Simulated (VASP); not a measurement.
# MnSe (rocksalt type) (Fm-3m) in VASP: notebook

Runs on MnSe (rocksalt type). Level: PBEsol. Tasks: single point.

Everything below comes from runs of VASP 6.6.1. Logs are shortened: lines on timing, memory, paths and dates and some standing lists are left out, and cuts for length are marked.

## (1) The cell of the first run

Symmetry: Fm-3m, No. 225, cubic system. The conventional cell has a = 4.828 Å, b = 4.828 Å, c = 4.828 Å, α = 90.00°, β = 90.00°, γ = 90.00°. Mn (site symmetry m-3m) has 6 Se at 2.41 Å within 3.2 Å. Se (site symmetry m-3m) has 6 Mn at 2.41 Å within 3.2 Å.

## (2) Single point, PBEsol, collinear spin, ferromagnetic start (14.06 Å³/atom)

Input file INCAR:

```
PREC = Accurate
ENCUT = 520
EDIFF = 1E-7
ISMEAR = -1
SIGMA = 0.08
LREAL = False
LASPH = True
NELM = 150
ALGO = Normal
ISIF = 2
LWAVE = False
LCHARG = True
ISPIN = 2
MAGMOM = 3 0
LORBIT = 11
LMAXMIX = 4
GGA = PS
LELF = True
LVHAR = True
NBANDS = 20
```

Input file KPOINTS:

```
Automatic mesh
0
Gamma
  15 15 15
```

Input file POSCAR:

```
MnSe
1.0
    0.0000000000      2.4137995610      2.4137995610
    2.4137995610      0.0000000000      2.4137995610
    2.4137995610      2.4137995610      0.0000000000
Mn Se
1 1
Direct
    0.0000000000      0.0000000000      0.0000000000
    0.5000000000      0.5000000000      0.5000000000
```

Potentials or basis: VASP PAW PBE potentials, release 64 (Mn_pv, Se).

On the command line:

```sh
cat potpaw_PBE.64/Mn_pv/POTCAR potpaw_PBE.64/Se/POTCAR > POTCAR
mpirun -np 1 vasp_std > vasp.out
```

OUTCAR:

```text
PREC = Accurate
   ENCUT = 520
   EDIFF = 1E-7
   ISMEAR = -1
   LREAL = False
   LASPH = True
   NELM = 150
   ISIF = 2
   ISPIN = 2
   LORBIT = 11
   GGA = PS

 ion  position               nearest neighbor table
   1  0.000  0.000  0.000-   2 2.41   2 2.41   2 2.41   2 2.41   2 2.41   2 2.41
   2  0.500  0.500  0.500-   1 2.41   1 2.41   1 2.41   1 2.41   1 2.41   1 2.41

  LATTYP: Found a face centered cubic cell.
 ALAT       =     4.8275991220

  Lattice vectors:

 A1 = (   0.0000000000,   2.4137995610,   2.4137995610)
 A2 = (   2.4137995610,   0.0000000000,   2.4137995610)
 A3 = (   2.4137995610,   2.4137995610,   0.0000000000)

Analysis of symmetry for initial positions (statically):
=====================================================================
 Subroutine PRICEL returns:
 Original cell was already a primitive cell.

 Routine SETGRP: Setting up the symmetry group for a
 face centered cubic supercell.

 Subroutine GETGRP returns: Found 48 space group operations
 (whereof 48 operations were pure point group operations)
 out of a pool of 48 trial point group operations.

The static configuration has the point symmetry O_h .

Analysis of symmetry for dynamics (positions and initial velocities):
=====================================================================
 Subroutine PRICEL returns:
 Original cell was already a primitive cell.

 Routine SETGRP: Setting up the symmetry group for a
 face centered cubic supercell.

 Subroutine GETGRP returns: Found 48 space group operations
 (whereof 48 operations were pure point group operations)
 out of a pool of 48 trial point group operations.

The dynamic configuration has the point symmetry O_h .

Analysis of structural, dynamic, and magnetic symmetry:
=====================================================================
 Subroutine PRICEL returns:
 Original cell was already a primitive cell.

 Routine SETGRP: Setting up the symmetry group for a
 face centered cubic supercell.

 Subroutine GETGRP returns: Found 48 space group operations
 (whereof 48 operations were pure point group operations)
 out of a pool of 48 trial point group operations.

The overall configuration has the point symmetry O_h .

 Subroutine INISYM returns: Found 48 space group operations
 (whereof 48 operations are pure point group operations),
 and found     1 'primitive' translations

----------------------------------------------------------------------------------------
[... 114 lines left out ...]
  volume/ion in A,a.u.               =      14.06        94.91
  Fermi-wavevector in a.u.,A,eV,Ry     =   1.436420  2.714441 28.072940  2.063303
  Thomas-Fermi vector in A             =   2.555610
   LORBIT       =     11    0 simple, 1 ext, 2 COOP (PROOUT), +10 PAW based schemes
   GGA     = PS    functional components
   LHFCALC =     F    Hartree Fock is set to
   AEXX    =    0.0000 exact exchange contribution
   IVDW    =     0    specifies the selected vdW correction
   LEPSILON=     F    determine dielectric tensor
   LRPA    =     F    only Hartree local field effects (RPA)
 spin polarized calculation
  energy-cutoff  :      520.00
  volume of cell :       28.13
 maximum number of plane-waves:       769
 NGX is ok and might be reduce to    28
   NGX = 13   NGY = 13   NGZ = 13

 number of electron      19.0000013 magnetization       3.3238921

 Free energy of the ion-electron system (eV)
  ---------------------------------------------------
  ext. energy  EPLUGINS =         0.00000000
  ---------------------------------------------------
  free energy    TOTEN  =       -13.56443638 eV

  energy without entropy =      -13.52934624  energy(sigma->0) =      -13.54689131

 E-fermi :   9.5570     XC(G=0): -12.3389

 val. band max:        9.5553679507   @ k =   0.0667   0.0000   0.0000
 cond. band min:       9.5751553576   @ k =  -0.4667   0.2000   0.0000
 fundamental gap:      0.0197874069
 Fermi energy:         9.5569867252

 spin component 1

 k-point     1 :       0.0000    0.0000    0.0000
  band No.  band energies     occupation
      1     -40.1609      1.00000
      2     -40.1609      1.00000
      3     -40.1609      1.00000
      4      -7.4878      1.00000
      5       6.2725      1.00000
      6       6.2725      1.00000
[... 541 lines left out ...]
     19      23.7084      0.00000
     20      25.5399      0.00000

 [... further k-points ...]

 spin component 2

 k-point     1 :       0.0000    0.0000    0.0000
  band No.  band energies     occupation
      1     -36.9376      1.00000
      2     -36.9376      1.00000
      3     -36.9376      1.00000
      4      -7.2773      1.00000
      5       8.3417      1.00000
      6       8.3417      1.00000
[... 541 lines left out ...]
     19      24.6215      0.00000
     20      26.5629      0.00000

 [... further k-points ...]

------------------------ aborting loop because EDIFF is reached ----------------------------------------

  FORCE on cell =-STRESS in cart. coord.  units (eV):
  Direction    XX          YY          ZZ          XY          YZ          ZX
  --------------------------------------------------------------------------------------
  -------------------------------------------------------------------------------------
  Total        4.3013795      4.3013795      4.3013795      0.0000000     -0.0000000      0.0000000
  in kB      245.0105221    245.0105221    245.0105221      0.0000000     -0.0000000      0.0000000
  external PRESSURE =     245.0105221 kB  Pullay stress =       0.0000000 kB

 VOLUME and BASIS-vectors are now :
 -----------------------------------------------------------------------------
  energy-cutoff  :      520.00
  volume of cell :       28.13
      direct lattice vectors                 reciprocal lattice vectors
     0.000000000  2.413799561  2.413799561    -0.207142303  0.207142303  0.207142303
     2.413799561  0.000000000  2.413799561     0.207142303 -0.207142303  0.207142303
     2.413799561  2.413799561  0.000000000     0.207142303  0.207142303 -0.207142303

 POSITION                                       TOTAL-FORCE (eV/Angst)
 -----------------------------------------------------------------------------------
      0.00000      0.00000      0.00000        -0.000000      0.000000     -0.000000
      2.41380      2.41380      2.41380         0.000000      0.000000      0.000000
 -----------------------------------------------------------------------------------
    total drift:                               -0.000000      0.000000      0.000000

  FREE ENERGIE OF THE ION-ELECTRON SYSTEM (eV)
  ---------------------------------------------------
  free  energy   TOTEN  =       -13.5644363784 eV

  energy  without entropy=      -13.5293462434  energy(sigma->0) =      -13.54689131

 total charge

# of ion       s       p       d       tot
------------------------------------------
    1        0.300   6.282   5.233  11.815
    2        1.446   2.480   0.118   4.044
--------------------------------------------------
tot          1.746   8.761   5.351  15.859

 magnetization (x)

# of ion       s       p       d       tot
------------------------------------------
    1        0.059   0.044   3.033   3.137
    2        0.019   0.001   0.022   0.042
--------------------------------------------------
tot          0.078   0.045   3.055   3.179
```

stdout:

```text
POSCAR found type information on POSCAR MnSe
 POSCAR found :  2 types and       2 ions
 scaLAPACK will be used
 -----------------------------------------------------------------------------
|                                                                             |
|                                                                             |
|     You enforced a specific xc type in the INCAR file but a different       |
|     I HOPE YOU KNOW WHAT YOU ARE DOING!                                     |
|                                                                             |
 -----------------------------------------------------------------------------

 LDA part: xc-table for (Slater+PW92), standard interpolation
 POSCAR, INCAR and KPOINTS ok, starting setup
 FFT: planning ... GRIDC
 FFT: planning ... GRID_SOFT
 FFT: planning ... GRID
 WAVECAR not read
 entering main loop
```

Run time: 69 s. Hardware: 1 thread of Intel Xeon 6975P-C (Granite Rapids), shared host; peak memory 0.24 GiB.

Results:

```
Free energy                                           : -13.5644 eV
Pressure                                              : 24.5 GPa
Net moment                                            : 3.32 μB per cell
Site moments                                          : Mn +3.14; Se +0.04 μB
Valence electrons inside the program's atomic spheres : Mn 11.81; Se 4.04
```

Caveat: the cell stands under pressure; the PAW data sets were made with another functional, which shifts forces and pressure a little; a cell with one magnetic atom can't hold antiferromagnetic order, which such compounds often take; semilocal functionals often make such compounds metallic where correlation or magnetic order opens a gap, which also shifts bond lengths. With open d or f shells a metallic result of PBEsol can be an artefact of self-interaction; +U or a hybrid may open a gap.

## (3) Single point, PBEsol, collinear spin, ferromagnetic start (15.87 Å³/atom)

This run uses another cell than the first one, of 15.87 Å³/atom.

Input file INCAR:

```
ALGO     = Normal         # electronic algorithm
EDIFF    = 1E-6           # SCF threshold, eV
ENCUT    = 520            # plane-wave cutoff, eV
GGA      = PS             # functional
ISIF     = 2              # what is computed and relaxed
ISMEAR   = -1             # smearing method
ISPIN    = 2              # spin polarisation
LASPH    = True           # aspherical terms in the spheres
LCHARG   = False          # write CHGCAR
LMAXMIX  = 4              # l up to which the mixer works
LORBIT   = 11             # projections on sites
LREAL    = False          # projectors in reciprocal space
LWAVE    = False          # write WAVECAR
MAGMOM   = 3 0            # initial moments
NBANDS   = 20             # bands
NELM     = 150            # most SCF steps
PREC     = Accurate       # precision mode
SIGMA    = 0.08           # smearing width, eV
```

Input file KPOINTS:

```
k-points
0
Gamma
  15 15 15
```

Input file POSCAR:

```
MnSe
1.0
    0.0000000000      2.5128345445      2.5128345445
    2.5128345445      0.0000000000      2.5128345445
    2.5128345445      2.5128345445      0.0000000000
Mn Se
1 1
Direct
    0.0000000000      0.0000000000      0.0000000000
    0.5000000000      0.5000000000      0.5000000000
```

Potentials or basis: VASP PAW PBE potentials, release 64 (Mn_pv, Se).

On the command line:

```sh
cat potpaw_PBE.64/Mn_pv/POTCAR potpaw_PBE.64/Se/POTCAR > POTCAR
mpirun -np 1 vasp_std > vasp.out
```

Run time: 70 s. Hardware: 1 thread of Intel Xeon 6975P-C (Granite Rapids), shared host; peak memory 0.25 GiB.

Results (log left out):

| Property | Result |
| --- | --- |
| Free energy | -13.9419 eV |
| Pressure | 10.0 GPa |
| Net moment | 3.90 μB per cell |
| Site moments | Mn +3.63; Se +0.05 μB |
| Valence electrons inside the program's atomic spheres | Mn 11.60; Se 3.96 |

Levels at points of the mesh, in eV from the Fermi level:
Spin up:
```tsv
k point	band 9	band 10	band 11	band 12	band 13	band 14	band 15	band 16
(0.00, 0.00, 0.00)	-3.18	-1.50	-1.50	-1.50	3.08	9.15	9.15	9.15
```
Spin down:
| k point | band 5 | band 6 | band 7 | band 8 | band 9 | band 10 | band 11 | band 12 |
| --- | --- | --- | --- | --- | --- | --- | --- | --- |
| (0.00, 0.00, 0.00) | -1.32 | -1.32 | -1.32 | -0.39 | -0.39 | -0.39 | -0.21 | -0.21 |

Caveat: the cell stands under pressure; the PAW data sets were made with another functional, which shifts forces and pressure a little; a cell with one magnetic atom can't hold antiferromagnetic order, which such compounds often take; semilocal functionals often make such compounds metallic where correlation or magnetic order opens a gap, which also shifts bond lengths. With open d or f shells a metallic result of PBEsol can be an artefact of self-interaction; +U or a hybrid may open a gap.

## (4) Single point, PBEsol, collinear spin, ferromagnetic start (15.87 Å³/atom)

This run uses another cell than the first one, of 15.87 Å³/atom.

Input file INCAR:

```
SYSTEM = MnSe
PREC = Accurate
ENCUT = 520
EDIFF = 1E-6
ISMEAR = -1
SIGMA = 0.08
LREAL = .False.
LASPH = .True.
NELM = 150
ALGO = Normal
ISIF = 2
LWAVE = .False.
LCHARG = .True.
ISPIN = 2
MAGMOM = 3 0
LORBIT = 11
LMAXMIX = 4
GGA = PS
LELF = .True.
LVHAR = .True.
NBANDS = 20
```

Input file KPOINTS:

```
Automatic mesh
0
Gamma
  15 15 15
  0 0 0
```

POSCAR is that of step 3.

Potentials or basis: VASP PAW PBE potentials, release 64 (Mn_pv, Se).

On the command line:

```sh
cat potpaw_PBE.64/Mn_pv/POTCAR potpaw_PBE.64/Se/POTCAR > POTCAR
mpirun -np 1 vasp_std > vasp.out
```

OUTCAR:

```text
SYSTEM = MnSe
   PREC = Accurate
   ENCUT = 520
   EDIFF = 1E-6
   ISMEAR = -1
   LREAL = .False.
   LASPH = .True.
   NELM = 150
   ISIF = 2
   ISPIN = 2
   LORBIT = 11
   GGA = PS

 ion  position               nearest neighbor table
   1  0.000  0.000  0.000-   2 2.51   2 2.51   2 2.51   2 2.51   2 2.51   2 2.51
   2  0.500  0.500  0.500-   1 2.51   1 2.51   1 2.51   1 2.51   1 2.51   1 2.51

  LATTYP: Found a face centered cubic cell.
 ALAT       =     5.0256690890

  Lattice vectors:

 A1 = (   0.0000000000,   2.5128345445,   2.5128345445)
 A2 = (   2.5128345445,   0.0000000000,   2.5128345445)
 A3 = (   2.5128345445,   2.5128345445,   0.0000000000)
[... 1316 lines left out ...]

 VOLUME and BASIS-vectors are now :
 -----------------------------------------------------------------------------
  energy-cutoff  :      520.00
  volume of cell :       31.73
      direct lattice vectors                 reciprocal lattice vectors
     0.000000000  2.512834544  2.512834544    -0.198978481  0.198978481  0.198978481
     2.512834544  0.000000000  2.512834544     0.198978481 -0.198978481  0.198978481
     2.512834544  2.512834544  0.000000000     0.198978481  0.198978481 -0.198978481

 POSITION                                       TOTAL-FORCE (eV/Angst)
 -----------------------------------------------------------------------------------
      0.00000      0.00000      0.00000         0.000000      0.000000      0.000000
      2.51283      2.51283      2.51283         0.000000      0.000000     -0.000000
 -----------------------------------------------------------------------------------
    total drift:                               -0.000000      0.000000      0.000000

  FREE ENERGIE OF THE ION-ELECTRON SYSTEM (eV)
  ---------------------------------------------------
  free  energy   TOTEN  =       -13.9418813718 eV

  energy  without entropy=      -13.9137672626  energy(sigma->0) =      -13.92782432

 total charge

# of ion       s       p       d       tot
------------------------------------------
    1        0.269   6.234   5.097  11.599
    2        1.449   2.436   0.079   3.964
--------------------------------------------------
tot          1.717   8.670   5.176  15.563

 magnetization (x)

# of ion       s       p       d       tot
------------------------------------------
    1        0.058   0.047   3.524   3.629
    2        0.024   0.007   0.022   0.053
--------------------------------------------------
tot          0.082   0.054   3.546   3.682
```

OSZICAR:

```text
N       E                     dE             d eps       ncg     rms          rms(c)
DAV:   1     0.153745362910E+03    0.15375E+03   -0.10314E+04  9640   0.103E+03
DAV:   2    -0.755988498314E+01   -0.16131E+03   -0.15278E+03  9928   0.290E+02
DAV:   3    -0.147329923682E+02   -0.71731E+01   -0.70763E+01 11188   0.660E+01
DAV:   4    -0.147996255451E+02   -0.66633E-01   -0.66600E-01 10664   0.646E+00
DAV:   5    -0.148003352316E+02   -0.70969E-03   -0.70967E-03 10872   0.679E-01    0.117E+01
DAV:   6    -0.143641328055E+02    0.43620E+00   -0.61431E+00 10496   0.316E+01    0.102E+01
DAV:   7    -0.139351538716E+02    0.42898E+00   -0.12264E+00 10352   0.168E+01    0.518E+00
DAV:   8    -0.139470450527E+02   -0.11891E-01   -0.31723E-02 10684   0.162E+00    0.299E+00
DAV:   9    -0.139335386987E+02    0.13506E-01   -0.17254E-02 11636   0.139E+00    0.101E+00
DAV:  10    -0.139418054254E+02   -0.82667E-02   -0.76345E-03 10912   0.865E-01    0.192E-01
DAV:  11    -0.139418158225E+02   -0.10397E-04   -0.42356E-04 10608   0.169E-01    0.116E-01
DAV:  12    -0.139418745593E+02   -0.58737E-04   -0.21865E-04 11108   0.917E-02    0.444E-02
DAV:  13    -0.139418779823E+02   -0.34230E-05   -0.11849E-05 10848   0.327E-02    0.257E-02
DAV:  14    -0.139418810287E+02   -0.30464E-05   -0.37584E-06 10328   0.191E-02    0.903E-03
DAV:  15    -0.139418813718E+02   -0.34306E-06   -0.57506E-07  6664   0.597E-03
   1 F= -.13941881E+02 E0= -.13927824E+02  d E =-.281141E-01  mag=     3.9027
```

stdout:

```text
POSCAR found type information on POSCAR MnSe
 POSCAR found :  2 types and       2 ions
 scaLAPACK will be used
 -----------------------------------------------------------------------------
|                                                                             |
|                                                                             |
|     You enforced a specific xc type in the INCAR file but a different       |
|     I HOPE YOU KNOW WHAT YOU ARE DOING!                                     |
|                                                                             |
 -----------------------------------------------------------------------------

 LDA part: xc-table for (Slater+PW92), standard interpolation
 POSCAR, INCAR and KPOINTS ok, starting setup
 FFT: planning ... GRIDC
 FFT: planning ... GRID_SOFT
 FFT: planning ... GRID
 WAVECAR not read
 entering main loop
```

Wall time 72 s (1 thread of Intel Xeon 6975P-C (Granite Rapids), shared host); peak memory 0.26 GiB.

What came out:

```yaml
Free_energy: -13.9419 eV
Pressure: 10.0 GPa
Net_moment: 3.90 μB per cell
Site_moments: Mn +3.63; Se +0.05 μB
Valence_electrons_inside_the_program's_atomic_spheres: Mn 11.60; Se 3.96
```

Caveat: the cell stands under pressure; the PAW data sets were made with another functional, which shifts forces and pressure a little; a cell with one magnetic atom can't hold antiferromagnetic order, which such compounds often take; semilocal functionals often make such compounds metallic where correlation or magnetic order opens a gap, which also shifts bond lengths. With open d or f shells a metallic result of PBEsol can be an artefact of self-interaction; +U or a hybrid may open a gap.
